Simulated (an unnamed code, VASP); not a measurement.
# H3N (NH3) in two plane-wave programs

Aim: how closely do two programs agree when they are given the same cell, functional and k mesh?

Method: plane waves, with VASP 6.6.1 beside it; single point at r2SCAN with rVV10, in the unnamed code.

**1. The structure**

The cell holds 4 atoms: 1 N and 3 H. Cell: a = 12.000 Å, b = 12.500 Å, c = 12.000 Å, α = 90.0°, β = 90.0°, γ = 90.0°. Vacuum lies along a, b and c.

**2. The unnamed code: single point, r2SCAN with rVV10**

The unnamed code runs on its default PAW (the set named soft_2) files.

With cell and atoms fixed, the geometry can't cause a difference; cores, projectors, grids and the points listed under the comparison can.

The input, input.yaml:

```yaml
crystal:
  lattice:
    - [12.0, 0.0, 0.0]
    - [0.0, 12.5, 0.0]
    - [0.0, 0.0, 12.0]
  atoms:
    - { symbol: "N", position: [0.5000000022, 0.4812079997, 0.5165016298] }
    - { symbol: H, position: [0.5000000008, 0.5568411466, 0.4837121992] }
    - { symbol: H, position: [0.5682281876, 0.443387428, 0.483713916] }
    - { symbol: H, position: [0.4317718094, 0.4433874256, 0.483713915] }
hamiltonian:
  xc: r2scan
  pseudopotentials: { kind: paw }
  dispersion: rvv10
kpoints:
  mp_grid: { grid: [1, 1, 1] }
scf:
  occupations: { method: gaussian, width: 0.01 }
  n_extra_bands: 5
output:
  forces: true
  eigenvalues: true
```

Launch:

```console
$ dft run input.yaml --threads 2 --pin off --max-ram 4608MiB --backend cpu --events-out ev --progress --plain --runs-dir out
```

Numbers of over 12 decimals in the logs are rounded to 6 here.

Output:

```text
scf.n_extra_bands = 5 over 4 filled bands (N_el = 8.0): the run solves 9 bands
Engine: dft, aarch64-unknown-linux-gnu
Pseudopotentials: kind: paw
Pseudopotential: N, paw, valence charge 5, recommended cutoff 500 eV (meta_gga), N.paw
Pseudopotential: H, paw, valence charge 1, recommended cutoff 500 eV (meta_gga), H.paw
Functional definition: r2SCAN+rVV10
  parameter k0 = 0.174
  parameter k1 = 0.065
  parameter a1 = 4.9479
  exchange = r2scan_x(k0 = k0, k1 = k1, a1 = a1)
  correlation = r2scan_c + rvv10(11.95, 0.0093)
Crystal: 4 atoms, lattice volume = 1800.000 Å³
Basis set: ecut = 500 eV, 45653 PW (Γ), exchange–correlation on 400×432×400 points (64 copies of the dense FFT grid, shifted against one another)
Bands: 9, of which v1, the nominal top of the filled ones, is band 4 counted from 1 (3 counted from 0)
Symmetry: 2 space group operations
Space group: Pm (ITA 6), of the structure as read, at distance tolerance 1.2e-4 Å
k-points: 1
Non-local potential: N, projectors of the file, l = 0: 2, l = 1: 2, l = 2: 1
Non-local potential: H, projectors of the file, l = 0: 2, l = 1: 1
PAW form: soft (Blöchl's): semilocal exchange-correlation on the pseudo side does not see the compensation charge
rVV10 density: all electrons in the spheres
PAW frozen core: N, regenerated for the run's functional (the file was generated under x = pbe(κ = 0.804, μ = 0.219515), c = pbe(β = 0.066725))
PAW one-centre angular grid: N, 302 points (default); XC on 160 Gauss nodes
PAW one-centre angular grid: H, 302 points (default); XC on 160 Gauss nodes
Initial density: superposition of atomic densities (neutral atoms: chi_scale 0, normalization atom), corrected by the library's trained network
Initial wavefunctions: pseudopotential atomic-orbital guess
Functional: x = r2scan, c = r2scan + rvv10(b = 11.95, C = 0.0093); τ floored in thin density (d = 2e-4 eV/Å³)
SCF iter   1: F=—  HF=-433.297364 eV  |F-HF|=—  |Δ(HF+E_count)|=         —  Δρ=9.41e-4  dr2=2.52e-2  dr2_τ=2.22e-1  ethr=1.77e-3  ⟨swp⟩=13.0  Hψ=97  notcnv=0
preconditioner: auto → Resta (q_TF=auto, 1.106 Å⁻¹)  ε∞=1.0  [insulator: Δε(μ)=6.170 eV  Ē_g=10.440 eV  σ=0.010 eV  W_gap=1.00  n_scr=32 (ndim 8)  ℏωp=2.1 eV  f_vac=0.906  D(μ)=0.00/eV (n_scr^D=0)  ε∞_Penn≈1.0  vacuum switching on, ρ_ref=7.9e-3 e/Å³]
SCF iter   2: F=—  HF=-433.210412 eV  |F-HF|=—  |Δ(HF+E_count)|=   8.70e-2  Δρ=7.69e-4  dr2=6.03e-3  dr2_τ=9.09e-4  ethr=3.15e-4  ⟨swp⟩=4.0  Hψ=31  notcnv=0  defer=1
SCF iter   3: F=—  HF=-433.211494 eV  |F-HF|=—  |Δ(HF+E_count)|=   1.08e-3  Δρ=2.27e-4  dr2=7.29e-4  dr2_τ=1.24e-4  ethr=7.54e-5  ⟨swp⟩=3.0  Hψ=20  notcnv=0  defer=1
SCF iter   4: F=—  HF=-433.212849 eV  |F-HF|=—  |Δ(HF+E_count)|=   1.35e-3  Δρ=6.33e-5  dr2=9.94e-5  dr2_τ=5.38e-6  ethr=9.12e-6  ⟨swp⟩=5.0  Hψ=26  notcnv=0  defer=1
SCF iter   5: F=—  HF=-433.213420 eV  |F-HF|=—  |Δ(HF+E_count)|=   5.72e-4  Δρ=9.08e-6  dr2=2.21e-6  dr2_τ=9.43e-8  ethr=1.24e-6  ⟨swp⟩=6.0  Hψ=27  notcnv=0  defer=1
SCF iter   6: F=-433.213467 eV  HF=-433.213466 eV  |F-HF|=1.12e-6  |Δ(HF+E_count)|=   4.56e-5  Δρ=2.21e-6  dr2=8.68e-8  dr2_τ=6.53e-9  ethr=1.25e-9  ⟨swp⟩=18.0  Hψ=113  notcnv=0
SCF 1 converged in 6 iterations: F = -433.213467 eV  dr2 = 8.68e-8
  greatest PAW one-centre occupation: 0.805 electrons in one spin orbital (limit 2), on the N atom at site 0 (counted from 0), in its partial waves of l = 0
SCF converged after 6 iterations
Free energy (F): -433.213467 eV
Harris-Foulkes:  -433.213466 eV  (|F-HF|=1.12e-6)
Internal energy: -433.213467 eV  (E = F + TS)
E sigma→0 (E₀):  -433.213467 eV
Fermi energy:    -3.286471 eV
--- Per-component energies (eV) ---
  E_band       = -102.875917
  E_kinetic    = 173.113225
  E_local      = -951.795413  (includes V_loc(G=0)·N_el)
  E_nonlocal   = 50.519814
  E_hartree    = 381.073479
  E_xc         = -85.370090
  E_vxc        = -123.177763  (∫ρ·V_xc dr)
  E_paw        = -131.005825  (= ΣΔE_a)
  E_vpaw       = -22.397230  (= ΣTr[D̂ρ^β])
  E_aug_tail   = -0.000866  (compensation charges beyond the density's cutoff)
  E_vtau       = 8.715456  (kinetic-family band-sum trace: ∫τ·v_τ [+ j·A + Jᵃ·Aᵃ] dr)
  E_ewald      = 130.281774
  E_core_change = -0.029565  (= ΣΔE_core)
  E_smearing   = -0.000000  (= −TS)
  E_closure    = 0.000000  (closes the sum)
  Σ components = -433.213467   (vs F -433.213467, Δ=0.00e0)
--- Forces (eV/Å), atoms counted from 1 ---
  atom   1  N      0.00000000    -0.00071151    -0.45343068
  atom   2  H      0.00000000    -0.43815729     0.15105199
  atom   3  H     -0.37930284     0.21943378     0.15124168
  atom   4  H      0.37930284     0.21943378     0.15124168
  max |Σ_I F_I| component: 1.05e-4 eV/Å
--- Band table (eV) ---
  k-point 0: bands = ["-22.0990", "-11.4695", "-11.4691", "-6.4003", "-0.1726", "0.6264", "0.9510", "1.0274", "1.0501"]
```

The job ended after 4.8 min (2 threads of Arm Neoverse N1, shared host; peak memory 3.9 GiB; 9.5 min of CPU time).

**3. VASP: single point, r2SCAN with rVV10**

The same cell, functional, mesh and smearing now go to VASP, with its own data sets and cutoff.

Lines of VASP's logs that name or quote its potential files are left out.

The input, INCAR:

```
SYSTEM = H3N
PREC = Normal
ENCUT = 400
EDIFF = 1E-05
NELM = 120
ISMEAR = 0
SIGMA = 0.01
LREAL = Auto
ALGO = Normal
METAGGA = R2SCAN
LUSE_VDW = .TRUE.
IVDW_NL = 2
BPARAM = 11.95
CPARAM = 0.0093
LASPH = .TRUE.
NBANDS = 10
LORBIT = 11
LWAVE = .FALSE.
LCHARG = .FALSE.
NCORE = 4
ISYM = 0
```

The input, POSCAR:

```
H3N
1.0
   12.0000000000      0.0000000000      0.0000000000
    0.0000000000     12.5000000000      0.0000000000
    0.0000000000      0.0000000000     12.0000000000
N H
1 3
Direct
    0.5000000022      0.4812079997      0.5165016298
    0.5000000008      0.5568411466      0.4837121992
    0.5682281876      0.4433874280      0.4837139160
    0.4317718094      0.4433874256      0.4837139150
```

The input, KPOINTS:

```
Automatic mesh
0
Gamma
1 1 1
0 0 0
```

The projector-augmented-wave data sets are N and H (PBE family, release 64).

Launch:

```console
$ mpirun -np 4 vasp_gam
```

Output:

```text
[banner, memory and clock lines left out]
running    4 mpi-ranks, on    1 nodes
 distrk:  each k-point on    4 cores,    1 groups
 distr:  one band on    4 cores,    1 groups

 POSCAR found type information on POSCAR N H
 POSCAR found :  2 types and       4 ions
|                                                                             |
|               ----> ADVICE to this user running VASP <----                  |
|                                                                             |
|     You have switched on vdW-DFT.                                           |
|     This routine was written and supplied by Jiri Klimes. We recommend      |
|     that you carefully read and cite the following publications:            |
|       J. Klimes, D.R. Bowler, A. Michelides                                 |
|          J. Phys.: Cond Matt. 22 022201 (2010)                              |
|       J. Klimes, D.R. Bowler, A. Michelides                                 |
|          Phys. Rev. B. 83, 195131 (2011)                                    |
|     and references therein.                                                 |
|                                                                             |

|                                                                             |
|               ----> ADVICE to this user running VASP <----                  |
|                                                                             |
|     You have a (more or less) 'small supercell' and for smaller cells       |
|     it is recommended to use the reciprocal-space projection scheme!        |
|     The real-space optimization is not efficient for small cells and it     |
|     is also less accurate ...                                               |
|     Therefore, set LREAL=.FALSE. in the INCAR file.                         |
|                                                                             |

|                                                                             |
|               ----> ADVICE to this user running VASP <----                  |
|                                                                             |
|     You enforced a specific xc type in the INCAR file but a different       |
|     [... a line on the potential file left out ...]
|     I HOPE YOU KNOW WHAT YOU ARE DOING!                                     |
|                                                                             |

 LDA part: xc-table for (None), standard interpolation
 POSCAR, INCAR and KPOINTS ok, starting setup
 FFT: planning ... GRIDC
 FFT: planning ... GRID_SOFT
 FFT: planning ... GRID
 WAVECAR not read
 entering main loop
       N       E                     dE             d eps       ncg     rms          rms(c)
Total rVV10 correction in eV:      0.3372635     8.0119344
DAV:   1     0.675774008280E+02    0.67577E+02   -0.15737E+03    28   0.311E+02
DAV:   2    -0.233452021853E+01   -0.69912E+02   -0.69778E+02    36   0.638E+01
DAV:   3    -0.242731456568E+02   -0.21939E+02   -0.21907E+02    22   0.656E+01
DAV:   4    -0.253345950856E+02   -0.10614E+01   -0.10614E+01    40   0.196E+01
DAV:   5    -0.253350120016E+02   -0.41692E-03   -0.41692E-03    22   0.380E-01    0.848E+00
Total rVV10 correction in eV:      0.3396645     8.0220712
DAV:   6    -0.204209191821E+02    0.49141E+01   -0.82565E+00    28   0.144E+01    0.439E+00
Total rVV10 correction in eV:      0.3408169     8.0235833
DAV:   7    -0.201846222592E+02    0.23630E+00   -0.55923E-01    30   0.389E+00    0.254E+00
Total rVV10 correction in eV:      0.3419493     8.0269573
DAV:   8    -0.201268367575E+02    0.57786E-01   -0.64882E-02    32   0.197E+00    0.409E-01
Total rVV10 correction in eV:      0.3423989     8.0293875
DAV:   9    -0.201204319636E+02    0.64048E-02   -0.22619E-02    22   0.789E-01    0.194E-01
Total rVV10 correction in eV:      0.3427073     8.0327911
DAV:  10    -0.201333126034E+02   -0.12881E-01   -0.22630E-02    20   0.922E-01    0.120E-01
Total rVV10 correction in eV:      0.3427415     8.0313456
DAV:  11    -0.201362445441E+02   -0.29319E-02   -0.24361E-03    22   0.394E-01    0.474E-02
Total rVV10 correction in eV:      0.3427857     8.0271011
DAV:  12    -0.201441955046E+02   -0.79510E-02   -0.63924E-03    20   0.564E-01    0.273E-02
Total rVV10 correction in eV:      0.3427319     8.0247351
DAV:  13    -0.201448028896E+02   -0.60738E-03   -0.10123E-03    20   0.262E-01    0.174E-02
Total rVV10 correction in eV:      0.3426027     8.0195655
DAV:  14    -0.201463273270E+02   -0.15244E-02   -0.62139E-04    20   0.229E-01    0.149E-02
Total rVV10 correction in eV:      0.3425560     8.0176944
DAV:  15    -0.201468289060E+02   -0.50158E-03   -0.13961E-04    20   0.923E-02    0.621E-03
Total rVV10 correction in eV:      0.3424813     8.0150280
DAV:  16    -0.201473236083E+02   -0.49470E-03   -0.65415E-05    20   0.731E-02    0.521E-03
Total rVV10 correction in eV:      0.3424691     8.0146412
DAV:  17    -0.201474271020E+02   -0.10349E-03   -0.41982E-06    32   0.215E-02    0.279E-03
Total rVV10 correction in eV:      0.3424395     8.0137212
DAV:  18    -0.201475758203E+02   -0.14872E-03   -0.14716E-05    30   0.365E-02    0.314E-03
Total rVV10 correction in eV:      0.3424336     8.0135537
DAV:  19    -0.201475722354E+02    0.35850E-05   -0.22830E-06    24   0.141E-02
Total rVV10 correction in eV:      0.3424254     8.0132963
Total rVV10 correction in eV:      0.3424291     8.0133948
   1 F= -.20147572E+02 E0= -.20147572E+02  d E =-.162789E-11
```

Parts of OUTCAR (step 3):

```text
ion  position               nearest neighbor table
   1  0.500  0.481  0.517-   2 1.02   3 1.02   4 1.02
   2  0.500  0.557  0.484-   1 1.02
   3  0.568  0.443  0.484-   1 1.02
   4  0.432  0.443  0.484-   1 1.02

 Found      1 irreducible k-points:

   k-points           NKPTS =      1   k-points in BZ     NKDIM =      1   number of bands    NBANDS=     10

   dimension x,y,z NGX =    60 NGY =   64 NGZ =   60
   dimension x,y,z NGXF=   120 NGYF=  128 NGZF=  120

   ENCUT  =  400.0 eV  29.40 Ry    5.42 a.u.  19.57 20.38 19.57*2*pi/ulx,y,z

   NELECT =       8.0000    total number of electrons

 k-points in reciprocal lattice and weights: Automatic mesh
   0.00000000  0.00000000  0.00000000       1.000

 average (electrostatic) potential at core
       1 -75.6345       2 -45.3910       3 -45.3916       4 -45.3923

 E-fermi :  -6.3656

 k-point     1 :       0.0000    0.0000    0.0000
  band No.  band energies     occupation
      1     -22.1466      2.00000
      2     -11.4967      2.00000
      3     -11.4958      2.00000
      4      -6.4124      2.00000
      5      -0.2240      0.00000
      6       0.5669      0.00000
      7       0.8909      0.00000
      8       0.9674      0.00000
      9       1.0183      0.00000
    ...

  Total       -1.1155633     -1.1363130     -0.9780845      0.0003233     -0.0003112     -0.0001007
  in kB       -0.9929612     -1.0114305     -0.8705916      0.0002878     -0.0002770     -0.0000896
  external PRESSURE =      -0.9583278 kB  Pullay stress =       0.0000000 kB

  energy-cutoff  :      400.00
  volume of cell :     1800.00
      direct lattice vectors                 reciprocal lattice vectors
    12.000000000  0.000000000  0.000000000     0.083333333  0.000000000  0.000000000
     0.000000000 12.500000000  0.000000000     0.000000000  0.080000000  0.000000000
     0.000000000  0.000000000 12.000000000     0.000000000  0.000000000  0.083333333

 POSITION                                       TOTAL-FORCE (eV/Angst)
 -----------------------------------------------------------------------------------
      6.00000      6.01510      6.19802        -0.000022      0.011376     -0.257293
      6.00000      6.96051      5.80455         0.000042     -0.251739      0.085726
      6.81874      5.54234      5.80457        -0.214824      0.120090      0.085875
      5.18126      5.54234      5.80457         0.214804      0.120274      0.085692
 -----------------------------------------------------------------------------------
    total drift:                                0.000231      0.012708      0.013490

  FREE ENERGIE OF THE ION-ELECTRON SYSTEM (eV)
  ---------------------------------------------------
  free  energy   TOTEN  =       -20.1475722354 eV

  energy  without entropy=      -20.1475722354  energy(sigma->0) =      -20.14757224

 total charge
# of ion       s       p       d       tot
------------------------------------------
    1        1.255   2.651   0.000   3.906
    2        0.644   0.078   0.000   0.722
    3        0.644   0.078   0.000   0.722
    4        0.644   0.078   0.000   0.722
--------------------------------------------------
tot          3.187   2.884   0.000   6.072
```

The PAW data sets were made with PBE, which is usual practice but a small mismatch for other functionals.

**4. Differences**

Known differences besides the PAW data sets themselves: VASP keeps PBE cores, the unnamed code makes them for the functional; the cutoff is 500 eV in the unnamed code and 400 eV in VASP (PREC = Normal, projectors in real space). Total energies have different zeros and are not compared.

Compared:

```tsv
quantity	unnamed code	VASP	difference
gap on the k mesh (eV)	6.228	6.188	+0.039
```

Forces (eV/Å; atoms numbered as in POSCAR):

```tsv
atom	unnamed code x, y, z	VASP x, y, z
N1	0.000, -0.001, -0.453	0.000, 0.011, -0.257
H2	0.000, -0.438, 0.151	0.000, -0.252, 0.086
H3	-0.379, 0.219, 0.151	-0.215, 0.120, 0.086
H4	0.379, 0.219, 0.151	0.215, 0.120, 0.086
```

The forces differ by 115 meV/Å r.m.s., which is 76.6 % of the r.m.s. force of 0.15 eV/Å (both taken over all components).

**5. What moves the difference**

The difference is large enough to ask for its cause, so further runs change the set-up of one program at a time, as the table lists.

```tsv
run	r.m.s. force difference (meV/Å)
as above	115
cores kept as stored, as VASP does	119
```

The further unnamed-code run took 5.6 min on 2 threads of Arm Neoverse N1, shared host.

**6. Outcome**

| Quantity | Value |
| --- | --- |
| r.m.s. force difference (single point, r2SCAN with rVV10) | 115 meV/Å |

The r.m.s. force difference is 115 meV/Å (single point, r2SCAN with rVV10), beyond the 12 meV/Å picked in this series as the mark of a large difference. For single point, r2SCAN with rVV10: no further run halves the r.m.s. force difference; only the unnamed code's side was varied. 2 further runs on this material are not shown. Differences of this kind measure data sets and numerical settings, not the functional's error against experiment.

[Lines on the potential files, build, host, timing and source positions are cut from VASP's logs without a mark.]

[Logs are printed without paths, hosts, clocks, repeated set-up lines and the standing remarks that a program may print on its own settings, such as how far it seeks lower states.]

[Hosts, paths, dates, database ids (printed as entryN), source tags and the programs' standing remarks are cut or masked in the printed files.]
